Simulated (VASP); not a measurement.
Given:

```yaml
crystal:
  lattice:
    - [0.00000, 2.87497, 2.80015]
    - [2.83864, 0.00000, 2.80015]
    - [2.83864, 2.87497, 0.00000]
  atoms:
    - { symbol: Li, position: [0.25000, 0.25000, 0.25000] }
    - { symbol: Li, position: [0.75000, 0.75000, 0.75000] }
    - { symbol: S, position: [0.98476, 0.01524, 0.01524] }
```

Calculation: PBE GGA, VASP's PBE PAW potentials (set 64) (plane waves; VASP 6.6.1). Numerical set-up: 520 eV cut-off, 6×6×6 Γ-centred mesh, Gaussian smearing of 0.050 eV, potentials Li_sv S.

Problem. Predict the energy per atom (σ→0), largest force.

Solution. 
The energy per atom (σ→0) is -3.992 eV/atom and the largest force comes out as 0.334 eV/Å.

Only differences to runs with the same potentials and settings are physical.

The compound is Li2S in the antifluorite structure. The cell was not relaxed at this level, atoms are displaced from their ideal sites.
